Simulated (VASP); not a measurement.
# Sb2Os (Fm-3m) in VASP: a series of runs

The runs below take Sb2Os through single point, with r2SCAN.

All numbers are computed with VASP 6.6.1; they aren't measurements. Logs are shortened: lines on timing, memory, paths and dates and some standing lists are left out, and cuts for length are marked.

## Step 1: The cell of the first run

It takes space group Fm-3m (No. 225, cubic). The conventional cell has a = 6.346 Å, b = 6.346 Å, c = 6.346 Å, α = 90.00°, β = 90.00°, γ = 90.00°. Within 3.6 Å of Os (site symmetry m-3m) lie 8 Sb at 2.75 Å. Within 3.6 Å of Sb (site symmetry -43m) lie 4 Os at 2.75 Å and 6 Sb at 3.17 Å.

## Step 2: Single point, r2SCAN

POSCAR reads:

```
Sb2Os
1.0
    0.0000000000      3.1731821590      3.1731821590
    3.1731821590      0.0000000000      3.1731821590
    3.1731821590      3.1731821590      0.0000000000
Os Sb
1 2
Direct
    0.0000000000      0.0000000000      0.0000000000
    0.2500000000      0.2500000000      0.2500000000
    0.7500000000      0.7500000000      0.7500000000
```

INCAR.step1 reads:

```
ALGO = Normal ; EDIFF = 1E-5
ENCUT = 660 ; GGA = PE
GGA_COMPAT = False ; ISMEAR = -1
LASPH = True ; LCHARG = False
LREAL = False ; LWAVE = True
NBANDS = 16 ; NELM = 120
PREC = Accurate ; SIGMA = 0.05
```

INCAR.step2 reads:

```
ALGO = Normal ; EDIFF = 1E-6
ENCUT = 660 ; GGA_COMPAT = False
ISIF = 2 ; ISMEAR = -1
ISTART = 1 ; LASPH = True
LCHARG = False ; LMIXTAU = True
LREAL = False ; LWAVE = False
METAGGA = R2SCAN ; NBANDS = 16
NELM = 120 ; PREC = Accurate
SIGMA = 0.05
```

KPOINTS reads:

```
k-points
0
Gamma
  6 6 6
```

Potentials or basis: VASP PAW PBE potentials, release 64 (Os, Sb).

Started as:

```sh
cat potpaw_PBE.64/Os/POTCAR potpaw_PBE.64/Sb/POTCAR > POTCAR
cp INCAR.step1 INCAR
mpirun -np 1 vasp_std > vasp.out
cp INCAR.step2 INCAR
mpirun -np 1 vasp_std > vasp.out
```

OUTCAR:

```text
EDIFF = 1E-6
   ENCUT = 660
   ISIF = 2
   ISMEAR = -1
   ISTART = 1
   LASPH = True
   LREAL = False
   METAGGA = R2SCAN
   NELM = 120
   PREC = Accurate

 ion  position               nearest neighbor table
   1  0.000  0.000  0.000-   2 2.75   3 2.75   3 2.75   3 2.75   3 2.75   2 2.75   2 2.75   2 2.75

   2  0.250  0.250  0.250-   1 2.75   1 2.75   1 2.75   1 2.75   3 3.17   3 3.17   3 3.17   3 3.17
                             3 3.17   3 3.17
   3  0.750  0.750  0.750-   1 2.75   1 2.75   1 2.75   1 2.75   2 3.17   2 3.17   2 3.17   2 3.17
                             2 3.17   2 3.17

  LATTYP: Found a face centered cubic cell.
 ALAT       =     6.3463643180

  Lattice vectors:

 A1 = (   0.0000000000,   3.1731821590,   3.1731821590)
 A2 = (   3.1731821590,   0.0000000000,   3.1731821590)
 A3 = (   3.1731821590,   3.1731821590,   0.0000000000)

Analysis of symmetry for initial positions (statically):
=====================================================================
 Subroutine PRICEL returns:
 Original cell was already a primitive cell.

 Routine SETGRP: Setting up the symmetry group for a
 face centered cubic supercell.

 Subroutine GETGRP returns: Found 48 space group operations
 (whereof 48 operations were pure point group operations)
 out of a pool of 48 trial point group operations.

The static configuration has the point symmetry O_h .

Analysis of symmetry for dynamics (positions and initial velocities):
=====================================================================
 Subroutine PRICEL returns:
 Original cell was already a primitive cell.

 Routine SETGRP: Setting up the symmetry group for a
 face centered cubic supercell.

 Subroutine GETGRP returns: Found 48 space group operations
 (whereof 48 operations were pure point group operations)
 out of a pool of 48 trial point group operations.

The dynamic configuration has the point symmetry O_h .

 Subroutine INISYM returns: Found 48 space group operations
 (whereof 48 operations are pure point group operations),
 and found     1 'primitive' translations

----------------------------------------------------------------------------------------

                                     Primitive cell

  volume of cell :      63.9021
[... 78 lines left out ...]
   LSORBIT =      F    spin-orbit coupling
   LASPH  =      T    aspherical Exc in radial PAW
   ENCUT  =  660.0 eV  48.51 Ry    6.96 a.u.   9.40  9.40  9.40*2*pi/ulx,y,z
   NELM   =    120;   NELMIN=  2; NELMDL=  0     # of ELM steps
   EDIFF  = 0.1E-05   stopping-criterion for ELM
   LREAL  =      F    real-space projection
   EDIFFG = 0.1E-04   stopping-criterion for IOM
   NSW    =      0    number of steps for IOM
   IBRION =     -1    ionic relax: 0-MD 1-quasi-New 2-CG
   NFREE  =      0    steps in history (QN), initial steepest desc. (CG)
   ISIF   =      2    stress and relaxation
   ISYM   =      2    0-nonsym 1-usesym 2-fastsym
   POTIM  = 0.5000    time-step for ionic-motion
   TEBEG  =    0.0;   TEEND  =   0.0 temperature during run
   PSTRESS=    0.0 pullay stress
   NELECT =      18.0000    total number of electrons
   NUPDOWN=      -1.0000    fix difference up-down
   EMIN   =  10.00;   EMAX   =-10.00  energy-range for DOS
   EFERMI =   0.00;   METHOD = LEGACY
   ISMEAR =    -1;   SIGMA  =   0.05  broadening in eV -4-tet -1-fermi 0-gaus
   EFERMI_NEDOS =   21; number of points for ismear=-14 and -15
   IALGO  =     38    algorithm
   IMIX   =      4    mixing-type and parameters
     AMIX     =   0.40;   BMIX     =  1.00
     AMIX_MAG =   1.60;   BMIX_MAG =  1.00
  volume/ion in A,a.u.               =      21.30       143.74
  Fermi-wavevector in a.u.,A,eV,Ry     =   1.073151  2.027961 15.669179  1.151652
  Thomas-Fermi vector in A             =   2.208942
   LORBIT       =      0    0 simple, 1 ext, 2 COOP (PROOUT), +10 PAW based schemes
   METAGGA = R2SCAN    functional components
   LHFCALC =     F    Hartree Fock is set to
   AEXX    =    0.0000 exact exchange contribution
   IVDW    =     0    specifies the selected vdW correction
   LEPSILON=     F    determine dielectric tensor
   LRPA    =     F    only Hartree local field effects (RPA)
 non-spin polarized calculation
  energy-cutoff  :      660.00
  volume of cell :       63.90
 maximum number of plane-waves:      2485
 NGX is ok and might be reduce to    40
   NGX = 19   NGY = 19   NGZ = 19

 number of electron      18.0000001 magnetization

 Free energy of the ion-electron system (eV)
  ---------------------------------------------------
  ext. energy  EPLUGINS =         0.00000000
  ---------------------------------------------------
  free energy    TOTEN  =      -103.94942073 eV

  energy without entropy =     -103.93704737  energy(sigma->0) =     -103.94323405

 E-fermi :   9.0695     XC(G=0): -11.8794

 val. band max:        9.0361894944   @ k =   0.1667   0.1667   0.0000
 cond. band min:       9.1047996630   @ k =   0.3333   0.1667   0.0000
 fundamental gap:      0.0686101686
 Fermi energy:         9.0695452763

 k-point     1 :       0.0000    0.0000    0.0000
  band No.  band energies     occupation
      1      -4.7867      2.00000
      2       3.4797      2.00000
      3       3.7122      2.00000
      4       3.7122      2.00000
      5       3.7122      2.00000
      6       7.1206      2.00000
[... 281 lines left out ...]
      3       1.7730      2.00000
      4       3.3621      2.00000
      5       5.3529      2.00000
      6       6.3972      2.00000
[... 8 lines left out ...]
     15      16.6180      0.00000
     16      18.1369      0.00000

------------------------ aborting loop because EDIFF is reached ----------------------------------------

  FORCE on cell =-STRESS in cart. coord.  units (eV):
  Direction    XX          YY          ZZ          XY          YZ          ZX
  --------------------------------------------------------------------------------------
  -------------------------------------------------------------------------------------
  Total        1.2449770      1.2449770      1.2449770      0.0000000      0.0000000      0.0000000
  in kB       31.2145371     31.2145371     31.2145371      0.0000000      0.0000000      0.0000000
  external PRESSURE =      31.2145371 kB  Pullay stress =       0.0000000 kB

 VOLUME and BASIS-vectors are now :
 -----------------------------------------------------------------------------
  energy-cutoff  :      660.00
  volume of cell :       63.90
      direct lattice vectors                 reciprocal lattice vectors
     0.000000000  3.173182159  3.173182159    -0.157570532  0.157570532  0.157570532
     3.173182159  0.000000000  3.173182159     0.157570532 -0.157570532  0.157570532
     3.173182159  3.173182159  0.000000000     0.157570532  0.157570532 -0.157570532

 POSITION                                       TOTAL-FORCE (eV/Angst)
 -----------------------------------------------------------------------------------
      0.00000      0.00000      0.00000         0.000000      0.000000      0.000000
      1.58659      1.58659      1.58659         0.000000      0.000000      0.000000
      4.75977      4.75977      4.75977        -0.000000     -0.000000     -0.000000
 -----------------------------------------------------------------------------------
    total drift:                               -0.000000      0.000000      0.000000

  FREE ENERGIE OF THE ION-ELECTRON SYSTEM (eV)
  ---------------------------------------------------
  free  energy   TOTEN  =      -103.9494207333 eV

  energy  without entropy=     -103.9370473669  energy(sigma->0) =     -103.94323405
```

OUTCAR.step1:

```text
EDIFF = 1E-5
   ENCUT = 660
   GGA = PE
   ISMEAR = -1
   LASPH = True
   LREAL = False
[... 519 lines left out ...]
      0.00000      0.00000      0.00000         0.000000      0.000000     -0.000000
      1.58659      1.58659      1.58659        -0.000000     -0.000000      0.000000
      4.75977      4.75977      4.75977         0.000000      0.000000      0.000000
 -----------------------------------------------------------------------------------
    total drift:                               -0.000000      0.000000      0.000000

  FREE ENERGIE OF THE ION-ELECTRON SYSTEM (eV)
  ---------------------------------------------------
  free  energy   TOTEN  =       -18.9745739981 eV

  energy  without entropy=      -18.9587694279  energy(sigma->0) =      -18.96667171
```

OSZICAR.step1:

```text
N       E                     dE             d eps       ncg     rms          rms(c)
DAV:   1     0.110654286140E+03    0.11065E+03   -0.83044E+03   512   0.117E+03
DAV:   2    -0.129505781039E+02   -0.12360E+03   -0.11440E+03   648   0.249E+02
DAV:   3    -0.192581518918E+02   -0.63076E+01   -0.62233E+01   688   0.533E+01
DAV:   4    -0.193143616121E+02   -0.56210E-01   -0.56155E-01   552   0.622E+00
DAV:   5    -0.193151481919E+02   -0.78658E-03   -0.78655E-03   712   0.746E-01    0.112E+01
DAV:   6    -0.190914524302E+02    0.22370E+00   -0.11121E-01   616   0.244E+00    0.600E+00
DAV:   7    -0.189815219446E+02    0.10993E+00   -0.93630E-02   576   0.209E+00    0.169E+00
DAV:   8    -0.189734799168E+02    0.80420E-02   -0.30053E-02   696   0.177E+00    0.299E-01
DAV:   9    -0.189741186310E+02   -0.63871E-03   -0.18148E-03   584   0.272E-01    0.686E-02
DAV:  10    -0.189745208183E+02   -0.40219E-03   -0.51513E-04   544   0.125E-01    0.414E-02
DAV:  11    -0.189745688527E+02   -0.48034E-04   -0.52982E-05   600   0.667E-02    0.256E-02
DAV:  12    -0.189745739981E+02   -0.51454E-05   -0.18360E-05   520   0.297E-02
   1 F= -.18974574E+02 E0= -.18966672E+02  d E =-.158046E-01
```

It took 96 s on 1 thread of Intel Xeon 8481C, shared host; peak memory 0.27 GiB.

Results:

```yaml
Free_energy: -103.9494 eV
Pressure: 3.1 GPa
Band_gap_on_the_k_mesh: zero (bands 9 and 10 overlap by 2.61 eV)
```

Caveat: the cell stands under pressure; the PAW data sets were made with another functional, which shifts forces and pressure a little; spin-orbit coupling is left out, which moves the levels of the heavy elements.

## Step 3: Single point, r2SCAN

This run uses another cell than the first one, of 22.17 Å³/atom.

POSCAR reads:

```
Sb2Os
1.0
    0.0000000000      3.2157802912      3.2157802912
    3.2157802912      0.0000000000      3.2157802912
    3.2157802912      3.2157802912      0.0000000000
Os Sb
1 2
Direct
    0.0000000000      0.0000000000      0.0000000000
    0.2500000000      0.2500000000      0.2500000000
    0.7500000000      0.7500000000      0.7500000000
```

INCAR.step1 reads:

```
PREC     = Accurate       # precision mode
ENCUT    = 660            # plane-wave cutoff, eV
ISMEAR   = -1             # smearing method
SIGMA    = 0.05           # smearing width, eV
LREAL    = False          # projectors in reciprocal space
LASPH    = True           # aspherical terms in the spheres
NELM     = 120            # most SCF steps
NBANDS   = 16             # bands
GGA      = PE             # functional
ALGO     = Normal         # electronic algorithm
EDIFF    = 1E-5           # SCF threshold, eV
LWAVE    = True           # write WAVECAR
LCHARG   = False          # write CHGCAR
GGA_COMPAT= False
```

INCAR.step2 reads:

```
PREC     = Accurate       # precision mode
ENCUT    = 660            # plane-wave cutoff, eV
EDIFF    = 1E-6           # SCF threshold, eV
ISMEAR   = -1             # smearing method
SIGMA    = 0.05           # smearing width, eV
LREAL    = False          # projectors in reciprocal space
LASPH    = True           # aspherical terms in the spheres
NELM     = 120            # most SCF steps
ALGO     = Normal         # electronic algorithm
ISIF     = 2              # what is computed and relaxed
LWAVE    = False          # write WAVECAR
LCHARG   = True           # write CHGCAR
METAGGA  = R2SCAN         # meta-GGA
LMIXTAU  = True         
LELF     = True           # ELF
LVHAR    = True         
NBANDS   = 16             # bands
ISTART   = 1            
GGA_COMPAT= False
```

KPOINTS reads:

```
regular mesh
0
Gamma
  6 6 6
```

Potentials or basis: VASP PAW PBE potentials, release 64 (Os, Sb).

Started as:

```sh
cat potpaw_PBE.64/Os/POTCAR potpaw_PBE.64/Sb/POTCAR > POTCAR
cp INCAR.step1 INCAR
mpirun -np 1 vasp_std > vasp.out
cp INCAR.step2 INCAR
mpirun -np 1 vasp_std > vasp.out
```

OUTCAR:

```text
PREC = Accurate
   ENCUT = 660
   EDIFF = 1E-6
   ISMEAR = -1
   LREAL = False
   LASPH = True
   NELM = 120
   ISIF = 2
   METAGGA = R2SCAN
   ISTART = 1

 ion  position               nearest neighbor table
   1  0.000  0.000  0.000-   2 2.78   3 2.78   3 2.78   3 2.78   3 2.78   2 2.78   2 2.78   2 2.78

   2  0.250  0.250  0.250-   1 2.78   1 2.78   1 2.78   1 2.78   3 3.22   3 3.22   3 3.22   3 3.22
                             3 3.22   3 3.22
   3  0.750  0.750  0.750-   1 2.78   1 2.78   1 2.78   1 2.78   2 3.22   2 3.22   2 3.22   2 3.22
                             2 3.22   2 3.22
[... 491 lines left out ...]
  Direction    XX          YY          ZZ          XY          YZ          ZX
  --------------------------------------------------------------------------------------
  -------------------------------------------------------------------------------------
  Total       -1.1318669     -1.1318669     -1.1318669      0.0000000      0.0000000     -0.0000000
  in kB      -27.2657125    -27.2657125    -27.2657125      0.0000000      0.0000000     -0.0000000
  external PRESSURE =     -27.2657125 kB  Pullay stress =       0.0000000 kB

 VOLUME and BASIS-vectors are now :
 -----------------------------------------------------------------------------
  energy-cutoff  :      660.00
  volume of cell :       66.51
      direct lattice vectors                 reciprocal lattice vectors
     0.000000000  3.215780291  3.215780291    -0.155483259  0.155483259  0.155483259
     3.215780291  0.000000000  3.215780291     0.155483259 -0.155483259  0.155483259
     3.215780291  3.215780291  0.000000000     0.155483259  0.155483259 -0.155483259

 POSITION                                       TOTAL-FORCE (eV/Angst)
 -----------------------------------------------------------------------------------
      0.00000      0.00000      0.00000         0.000000      0.000000     -0.000000
      1.60789      1.60789      1.60789        -0.000000      0.000000      0.000000
      4.82367      4.82367      4.82367         0.000000     -0.000000     -0.000000
 -----------------------------------------------------------------------------------
    total drift:                               -0.000000      0.000000      0.000000

  FREE ENERGIE OF THE ION-ELECTRON SYSTEM (eV)
  ---------------------------------------------------
  free  energy   TOTEN  =      -103.9507986863 eV

  energy  without entropy=     -103.9372383661  energy(sigma->0) =     -103.94401853
```

OSZICAR.step1:

```text
N       E                     dE             d eps       ncg     rms          rms(c)
DAV:   1     0.112395987349E+03    0.11240E+03   -0.80286E+03   512   0.115E+03
DAV:   2    -0.129416580557E+02   -0.12534E+03   -0.11530E+03   656   0.251E+02
DAV:   3    -0.193002614679E+02   -0.63586E+01   -0.62519E+01   696   0.534E+01
DAV:   4    -0.193550795357E+02   -0.54818E-01   -0.54800E-01   584   0.609E+00
DAV:   5    -0.193558907563E+02   -0.81122E-03   -0.81112E-03   728   0.760E-01    0.102E+01
DAV:   6    -0.191365921608E+02    0.21930E+00   -0.16509E-01   680   0.309E+00    0.519E+00
DAV:   7    -0.190423861606E+02    0.94206E-01   -0.10592E-01   536   0.250E+00    0.228E+00
DAV:   8    -0.190215145131E+02    0.20872E-01   -0.55384E-02   696   0.223E+00    0.263E-01
DAV:   9    -0.190223747566E+02   -0.86024E-03   -0.38088E-03   592   0.391E-01    0.860E-02
DAV:  10    -0.190227347146E+02   -0.35996E-03   -0.50936E-04   552   0.125E-01    0.742E-02
DAV:  11    -0.190227707547E+02   -0.36040E-04   -0.56579E-05   608   0.701E-02    0.231E-02
DAV:  12    -0.190227784823E+02   -0.77275E-05   -0.30630E-05   536   0.394E-02
   1 F= -.19022778E+02 E0= -.19013330E+02  d E =-.188966E-01
```

It took 93 s on 1 thread of Intel Xeon (Emerald Rapids), shared host; peak memory 0.27 GiB.

What came out:

```
Free energy            : -103.9508 eV
Pressure               : -2.7 GPa
Band gap on the k mesh : zero (bands 9 and 10 overlap by 2.53 eV)
```

Caveat: the PAW data sets were made with another functional, which shifts forces and pressure a little; spin-orbit coupling is left out, which moves the levels of the heavy elements.

The gap in the log of VASP goes by the Fermi energy; the results here count the filled bands.